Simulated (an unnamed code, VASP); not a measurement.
# Ge in two plane-wave programs

Aim: how closely do two programs agree when they are given the same cell, functional and k mesh? The cell comes out of the VASP series on this material, whose earlier steps may have relaxed, scaled or displaced it; both programs get it as it stands.

Main program and level: unnamed code; plane waves, with VASP 6.6.1 beside it; relaxation of cell and atoms at PBE.

**1. Set-up**

It takes space group Fd-3m (No. 227, cubic). Conventional cell: a = 5.789 Å, b = 5.789 Å, c = 5.789 Å, α = 90.00°, β = 90.00°, γ = 90.00°. Nearest to Ge lie 4 Ge at 2.51 Å.

Structure file:

```
Ge
1.0
     0.00000    2.89465    2.89465
     2.89465    0.00000    2.89465
     2.89465    2.89465    0.00000
Ge
2
Direct
  0.00000 0.00000 0.00000
  0.25000 0.25000 0.25000
```

**2. VASP: relaxation of cell and atoms, PBE**

The relaxed volume is the usual yardstick between codes: its relative difference is about their pressure difference at one cell divided by the bulk modulus.

Lines of VASP's logs that name or quote its potential files are left out.

File INCAR:

```
SYSTEM = Ge
PREC = Accurate
ENCUT = 440
EDIFF = 1E-06
NELM = 120
ISMEAR = 0
SIGMA = 0.03
LREAL = .FALSE.
ALGO = Normal
GGA = PE
NBANDS = 10
LORBIT = 11
LWAVE = .FALSE.
LCHARG = .FALSE.
KPAR = 4
IBRION = 2
NSW = 30
ISIF = 3
EDIFFG = -0.02
POTIM = 0.4
```

File POSCAR:

```
Ge
1.0
    0.0000000000      2.8946475987      2.8946475987
    2.8946475987      0.0000000000      2.8946475987
    2.8946475987      2.8946475987      0.0000000000
Ge
2
Direct
    0.0000000000      0.0000000000      0.0000000000
    0.2500000000      0.2500000000      0.2500000000
```

File KPOINTS:

```
Automatic mesh
0
Gamma
6 6 6
0 0 0
```

The projector-augmented-wave data sets are Ge (PBE family, release 64).

Run with:

```bash
mpirun -np 4 vasp_std
```

Numbers of over 12 decimals in the logs are rounded to 6 here.

What it wrote:

```text
[banner, memory and clock lines left out]
running    4 mpi-ranks, on    1 nodes
 distrk:  each k-point on    1 cores,    4 groups
 distr:  one band on    1 cores,    1 groups

 POSCAR found type information on POSCAR Ge
 POSCAR found :  1 types and       2 ions
 LDA part: xc-table for (Slater+PW92), standard interpolation
 POSCAR, INCAR and KPOINTS ok, starting setup
 FFT: planning ... GRIDC
 FFT: planning ... GRID_SOFT
 FFT: planning ... GRID
 WAVECAR not read
 entering main loop
       N       E                     dE             d eps       ncg     rms          rms(c)
DAV:   1     0.123481175152E+02    0.12348E+02   -0.29625E+03   320   0.573E+02
DAV:   2    -0.824776822006E+01   -0.20596E+02   -0.19453E+02   442   0.797E+01
DAV:   3    -0.901248640923E+01   -0.76472E+00   -0.76300E+00   394   0.159E+01
DAV:   4    -0.901501810432E+01   -0.25317E-02   -0.25315E-02   374   0.996E-01
DAV:   5    -0.901502245341E+01   -0.43491E-05   -0.43487E-05   360   0.459E-02    0.282E+00
DAV:   6    -0.896367822612E+01    0.51344E-01   -0.23009E-02   356   0.786E-01    0.172E+00
DAV:   7    -0.894014316280E+01    0.23535E-01   -0.49943E-02   348   0.120E+00    0.109E-01
DAV:   8    -0.894134308611E+01   -0.11999E-02   -0.16439E-03   356   0.207E-01    0.273E-02
DAV:   9    -0.894152163931E+01   -0.17855E-03   -0.17455E-04   388   0.788E-02    0.175E-02
DAV:  10    -0.894152877854E+01   -0.71392E-05   -0.25705E-05   348   0.306E-02    0.544E-03
DAV:  11    -0.894152901922E+01   -0.24067E-06   -0.48322E-07   348   0.367E-03
   1 F= -.89415290E+01 E0= -.89413200E+01  d E =-.894153E+01
 curvature:   0.00 expect dE= 0.000E+00 dE for cont linesearch  0.000E+00
 trial: gam= 0.00000 g(F)=  0.122E-47 g(S)=  0.468E-07 ort = 0.000E+00 (trialstep = 0.100E+01)
 search vector abs. value=  0.469E-07
 reached required accuracy - stopping structural energy minimisation
```

From OUTCAR (step 2):

```text
ion  position               nearest neighbor table
   1  0.000  0.000  0.000-   2 2.51   2 2.51   2 2.51   2 2.51
   2  0.250  0.250  0.250-   1 2.51   1 2.51   1 2.51   1 2.51

  LATTYP: Found a face centered cubic cell.
 ALAT       =     5.7892951974

 Subroutine GETGRP returns: Found 48 space group operations
 (whereof 24 operations were pure point group operations)

The static configuration has the point symmetry T_d .
 The point group associated with its full space group is O_h .

 Found     16 irreducible k-points:

   k-points           NKPTS =     16   k-points in BZ     NKDIM =     16   number of bands    NBANDS=     10

   dimension x,y,z NGX =    28 NGY =   28 NGZ =   28
   dimension x,y,z NGXF=    56 NGYF=   56 NGZF=   56

   ENCUT  =  440.0 eV  32.34 Ry    5.69 a.u.   7.00  7.00  7.00*2*pi/ulx,y,z

   NELECT =       8.0000    total number of electrons

 k-points in reciprocal lattice and weights: Automatic mesh
   0.00000000  0.00000000  0.00000000       0.005
   0.16666667  0.00000000  0.00000000       0.037
   0.33333333  0.00000000  0.00000000       0.037
   0.50000000  0.00000000  0.00000000       0.019
   0.16666667  0.16666667  0.00000000       0.028
   0.33333333  0.16666667  0.00000000       0.111
   0.50000000  0.16666667  0.00000000       0.111
  -0.33333333  0.16666667  0.00000000       0.111
  -0.16666667  0.16666667  0.00000000       0.056
[...]
-0.33333333  0.33333333  0.16666667       0.111
  -0.33333333  0.50000000  0.16666667       0.056

 average (electrostatic) potential at core
       1 -33.5172       2 -33.5172

 E-fermi :   3.1824

 k-point     1 :       0.0000    0.0000    0.0000
  band No.  band energies     occupation
      1      -9.0644      2.00000
      2       2.6491      2.00000
      3       3.2083      0.22163
      4       3.2083      0.22163
      5       3.2083      0.22163
      6       5.7059      0.00000
      7       5.7059      0.00000
    ...

 k-point     2 :       0.1667    0.0000    0.0000
  band No.  band energies     occupation
      1      -8.7508      2.00000
      2      -0.0086      2.00000
      3       2.7268      2.00000
      4       2.7268      2.00000
      5       3.9047      0.00000
      6       6.3489      0.00000
      7       6.3489      0.00000
      8       7.0825      0.00000
      9      10.7873      0.00000
    ...

 k-point     3 :       0.3333    0.0000    0.0000
  band No.  band energies     occupation
      1      -7.8874      2.00000
      2      -2.7145      2.00000
      3       2.1227      2.00000
      4       2.1227      2.00000
      5       3.4054      0.00000
      6       6.8855      0.00000
      7       6.8855      0.00000
      8       9.8602      0.00000
      9      10.8707      0.00000
    ...

  Total       -0.0008988     -0.0008988     -0.0008988      0.0000000      0.0000000     -0.0000000
  in kB       -0.0296856     -0.0296856     -0.0296856      0.0000000      0.0000000     -0.0000000
  external PRESSURE =      -0.0296856 kB  Pullay stress =       0.0000000 kB

  energy-cutoff  :      440.00
  volume of cell :       48.51
      direct lattice vectors                 reciprocal lattice vectors
     0.000000000  2.894647599  2.894647599    -0.172732598  0.172732598  0.172732598
     2.894647599  0.000000000  2.894647599     0.172732598 -0.172732598  0.172732598
     2.894647599  2.894647599  0.000000000     0.172732598  0.172732598 -0.172732598

 POSITION                                       TOTAL-FORCE (eV/Angst)
 -----------------------------------------------------------------------------------
      0.00000      0.00000      0.00000        -0.000000     -0.000000     -0.000000
      1.44732      1.44732      1.44732         0.000000      0.000000      0.000000
 -----------------------------------------------------------------------------------
    total drift:                                0.000000      0.000000     -0.000000

  FREE ENERGIE OF THE ION-ELECTRON SYSTEM (eV)
  ---------------------------------------------------
  free  energy   TOTEN  =        -8.9415290192 eV

  energy  without entropy=       -8.9411110184  energy(sigma->0) =       -8.94132002

 reached required accuracy - stopping structural energy minimisation

 total charge
# of ion       s       p       d       tot
------------------------------------------
    1        1.136   1.196   0.052   2.385
    2        1.136   1.196   0.052   2.385
--------------------------------------------------
tot          2.273   2.392   0.105   4.769

[... 3 further parts left out ...]
```

The k-mesh is coarse for a metal. The data set Ge keeps the semicore shell frozen, which is cheaper and a little less accurate.

**3. The unnamed code: relaxation of cell and atoms, PBE**

The unnamed code runs on its default PAW (the set named soft_2) files.

The same cell, functional, mesh and smearing now go to the unnamed code, which takes its cutoff from its data sets.

File input.yaml:

```yaml
crystal:
  lattice:
    - [0.0, 2.8946475987, 2.8946475987]
    - [2.8946475987, 0.0, 2.8946475987]
    - [2.8946475987, 2.8946475987, 0.0]
  atoms:
    - { symbol: Ge, position: [0.0, 0.0, 0.0] }
    - { symbol: Ge, position: [0.25, 0.25, 0.25] }
hamiltonian:
  xc: pbe
  pseudopotentials: { kind: paw }
kpoints:
  mp_grid: { grid: [6, 6, 6] }
scf:
  occupations: { method: gaussian, width: 0.03 }
relax:
  f_tol: 0.01
  max_steps: 60
  cell: { stress_tol: 0.05 }
output:
  forces: true
  stress: true
  write_density: true
  write_potential: true
  elf: true
  volumetric_format: npy
```

Run with:

```bash
dft run input.yaml --threads 4 --pin off --max-ram 9216MiB --backend cpu --events-out ev --progress --plain --runs-dir out
```

What it wrote:

```text
Engine: dft, aarch64-unknown-linux-gnu
Pseudopotentials: kind: paw
Pseudopotential: Ge, paw, valence charge 14, recommended cutoff 420 eV (normal), Ge.paw
Functional definition: PBE
  parameter kappa = 0.804
  parameter beta = 0.066725
  exchange = pbe_x(kappa = kappa, mu = beta*pi^2/3)
  correlation = pbe_c(beta = beta)
Crystal: 2 atoms, lattice volume = 48.508 Å³
Basis set: ecut = 420 eV, 941 PW (Γ), exchange–correlation on 60×60×60 points (8 copies of the dense FFT grid, shifted against one another)
Bands: 18, of which v1, the nominal top of the filled ones, is band 14 counted from 1 (13 counted from 0)
Symmetry: 48 space group operations
Space group: Fd-3m (ITA 227), of the structure as read, at distance tolerance 3.6e-5 Å
k-points: 16 of 216
Non-local potential: Ge, projectors of the file, l = 0: 2, l = 1: 2, l = 2: 3, l = 3: 1
PAW form: soft (Blöchl's): semilocal exchange-correlation on the pseudo side does not see the compensation charge
PAW one-centre angular grid: Ge, 590 points (default); XC on 64 Gauss nodes
Initial density: superposition of atomic densities (neutral atoms: chi_scale 0, normalization atom), corrected by the library's trained network
Initial wavefunctions: pseudopotential atomic-orbital guess
Functional: x = pbe(κ = 0.804, μ = 0.219515), c = pbe(β = 0.066725)
SCF iter   1: F=—  HF=-8589.923183 eV  |F-HF|=—  |Δ(HF+E_count)|=         —  Δρ=1.39e-3  dr2=1.11e-3  ethr=1.77e-3  ⟨swp⟩=6.0  Hψ=1327  notcnv=0
preconditioner: auto → LDOS  [insulator: Δε(μ)=0.461 eV  Ē_g=23.160 eV  σ=0.030 eV  W_gap=0.60  n_scr=14 (ndim 8)  ℏωp=28.2 eV  f_vac=0.099  D(μ)=0.95/eV (n_scr^D=8)  ε∞_Penn≈2.5  β→1.0]
SCF iter   2: F=—  HF=-8589.923376 eV  |F-HF|=—  |Δ(HF+E_count)|=   1.93e-4  Δρ=1.15e-3  dr2=3.87e-4  ethr=3.96e-6  ⟨swp⟩=2.0  Hψ=689  notcnv=0
SCF iter   3: F=—  HF=-8589.922960 eV  |F-HF|=—  |Δ(HF+E_count)|=   4.16e-4  Δρ=2.51e-4  dr2=3.14e-5  ethr=1.38e-6  ⟨swp⟩=2.0  Hψ=511  notcnv=0
SCF iter   4: F=—  HF=-8589.922976 eV  |F-HF|=—  |Δ(HF+E_count)|=   1.56e-5  Δρ=9.78e-5  dr2=5.02e-6  ethr=1.12e-7  ⟨swp⟩=2.0  Hψ=505  notcnv=0
SCF iter   5: F=—  HF=-8589.922979 eV  |F-HF|=—  |Δ(HF+E_count)|=   2.77e-6  Δρ=2.00e-5  dr2=1.41e-7  ethr=1.79e-8  ⟨swp⟩=2.0  Hψ=511  notcnv=0
SCF iter   6: F=-8589.922979 eV  HF=-8589.922979 eV  |F-HF|=7.60e-10  |Δ(HF+E_count)|=   3.51e-8  Δρ=1.27e-6  dr2=4.22e-10  ethr=3.57e-10  ⟨swp⟩=7.6  Hψ=1825  notcnv=0
SCF 1 converged in 6 iterations: F = -8589.922979 eV  dr2 = 4.22e-10
  greatest PAW one-centre occupation: 0.998 electrons in one spin orbital (limit 2), on the Ge atom at site 1 (counted from 0), in its partial waves of l = 2
relax step   1: F+E_penalty+E_count = -8589.92297873 eV  Δ(F+E_penalty+E_count) = +0.000e0 eV  max|allowed force component| = 1.908e-17 eV/Å  Δτ_max = 0.0000 Å  P = -0.663 GPa  Ω = 48.508 Å³  (6 SCF iters, dr2 threshold 1.00e-7 eV, accepted)
[...]
relax step   2: F+E_penalty+E_count = -8589.92427083 eV  Δ(F+E_penalty+E_count) = -1.292e-3 eV  max|allowed force component| = 9.714e-17 eV/Å  Δτ_max = 0.0000 Å  P = -0.153 GPa  Ω = 48.032 Å³  energy of the carried Pulay correction = +7.674e-5 eV  (5 SCF iters, dr2 threshold 2.00e-7 eV, accepted)
[...]
relax step   3: F+E_penalty+E_count = -8589.92435970 eV  Δ(F+E_penalty+E_count) = -8.887e-5 eV  max|allowed force component| = 8.789e-17 eV/Å  Δτ_max = 0.0000 Å  P = +0.003 GPa  Ω = 47.892 Å³  energy of the carried Pulay correction = +9.951e-5 eV  (4 SCF iters, dr2 threshold 5.82e-8 eV, accepted)
[...]
relax step   4: F+E_penalty+E_count = -8589.92428235 eV  Δ(F+E_penalty+E_count) = +7.735e-5 eV  max|allowed force component| = 6.476e-17 eV/Å  Δτ_max = 0.0000 Å  P = +0.001 GPa  Ω = 47.892 Å³  stress off target by 9.20e-4 GPa  SCF on the basis re-selected at this cell (its energy is not comparable with the rows above)  (5 SCF iters)
basis re-selected at this cell: Δ(F+E_penalty+E_count) = +7.735e-5 eV, ΔP = -0.002 GPa vs the last step (what re-selecting the basis moved, of the pressure what is left beyond the Pulay correction that the steps carried, after the strain that the cell walked since its last selection, with what the two solves' SCF thresholds leave and, on support functions, any second-order correction that the steps lacked; it is no m [...]
SCF converged after 5 iterations
Free energy (F): -8589.924282 eV
Harris-Foulkes:  -8589.924282 eV  (|F-HF|=1.82e-12)
Internal energy: -8589.923847 eV  (E = F + TS)
E sigma→0 (E₀):  -8589.924065 eV
Entropy (-TS):   -0.000436 eV (-0.218 meV/atom)
Fermi energy:    7.857217 eV
--- Per-component energies (eV) ---
  E_band       = -315.710853
  E_kinetic    = 221.793582
  E_local      = -5021.502643  (includes V_loc(G=0)·N_el)
  E_nonlocal   = 836.481217
  E_hartree    = 2200.605133
  E_xc         = -150.568621
  E_vxc        = -128.438475  (∫ρ·V_xc dr)
  E_paw        = -4039.404781  (= ΣΔE_a)
  E_vpaw       = -625.255346  (= ΣTr[D̂ρ^β])
  E_aug_tail   = 0.000534  (compensation charges beyond the density's cutoff)
  E_ewald      = -2637.328268
  E_smearing   = -0.000436  (= −TS)
  E_closure    = 0.000000  (closes the sum)
  Σ components = -8589.924282   (vs F -8589.924282, Δ=0.00e0)
--- Forces (eV/Å), atoms counted from 1 ---
  atom   1  Ge    -0.00000000    -0.00000000    -0.00000000
  atom   2  Ge     0.00000000     0.00000000     0.00000000
  max |Σ_I F_I| component: 3.70e-17 eV/Å
--- Stress (GPa, compression-positive) ---
        0.000920      -0.000000      -0.000000
       -0.000000       0.000920      -0.000000
       -0.000000      -0.000000       0.000920
  P = ⅓ Tr σ = 0.0009 GPa (0.009 kbar)
--- Band table (eV; the first three rows and the last of 16) ---
  k-point 0: bands = [... 10 lower, -4.4977, 7.3908, 7.8609, 7.8609, 7.8609, 10.3815, 10.3815, 10.3815]
  k-point 1: bands = [... 10 lower, -4.1791, 4.6553, 7.3750, 7.3750, 8.6029, 11.0324, 11.0324, 11.7883]
  k-point 2: bands = [... 10 lower, -3.3011, 1.9163, 6.7654, 6.7654, 8.0970, 11.5724, 11.5724, 14.5954]
  k-point 15: bands = [... 10 lower, -0.7611, -0.7611, 4.3747, 4.3747, 10.5073, 10.5073, 14.1954, 14.1954]
--- Relaxed structure (3 steps of the walk, 3 accepted, 1 SCFs on fresh bases) ---
  F+E_penalty+E_count = -8589.92428235 eV   max|allowed force component| = 6.476e-17 eV/Å   (the final SCF, on the basis selected at the relaxed cell)
  cell:  # Å, volume = 47.8920 Å³
    - [0, 2.882334, 2.882334]
    - [2.882334, 0, 2.882334]
    - [2.882334, 2.882334, 0]
  atoms:
    - { symbol: Ge, position: [0, 0, 0] }
    - { symbol: Ge, position: [0.25, 0.25, 0.25] }
```

It took 1.3 s on 4 threads of Arm Neoverse V1, shared host; peak memory 0.32 GiB; 4 s of CPU time.

**4. Comparison**

Known differences besides the PAW data sets themselves: both relaxations stop at a tolerance, which leaves soft axes loose, and VASP keeps its plane-wave basis; the data sets hold 28 valence electrons in the unnamed code (default PAW (the set named soft_2) files) and 8 in VASP; the cutoff is 420 eV in the unnamed code and 440 eV in VASP; VASP leaves aspherical gradient terms in its spheres out (LASPH is not set), the unnamed code keeps them; the unnamed code adds a Pulay correction to the stress that steers its cell, VASP none. Total energies have different zeros and are not compared.

The two programs side by side:

```
                                         quantity  unnamed  VASP  difference
                                      volume (Å³)   47.89  48.51     -1.27 %
edge a after relaxation, in the typed setting (Å)   4.076  4.094     -0.43 %
```

The walks stopped with 0.00 GPa left in the unnamed code and 0.00 GPa in VASP; each walk ends within a tolerance, so the volume difference is uncertain by about these residues over the bulk modulus, most in soft cells.

A further unnamed-code single point at VASP's end cell gives -0.66 GPa where VASP has 0.00 GPa.

**5. Summary of results**

* difference in volume (relaxation of cell and atoms, PBE): -1.3 %

What this shows: The difference in volume is -1.3 % (relaxation of cell and atoms, PBE), beyond the 1.2 % picked in this series as the mark of a large difference, as far as the stopping tolerances let one tell. A pressure difference of -0.66 GPa at VASP's end cell goes with -1.3 % of volume. How closely two codes agree says nothing of how well the functional describes the real material.

[Lines on the potential files, build, host, timing and source positions are cut from VASP's logs without a mark.]

[Logs are printed without paths, hosts, clocks, repeated set-up lines and the standing remarks that a program may print on its own settings, such as how far it seeks lower states.]

[Hosts, paths, dates, database ids (printed as entryN), source tags and the programs' standing remarks are cut or masked in the printed files.]
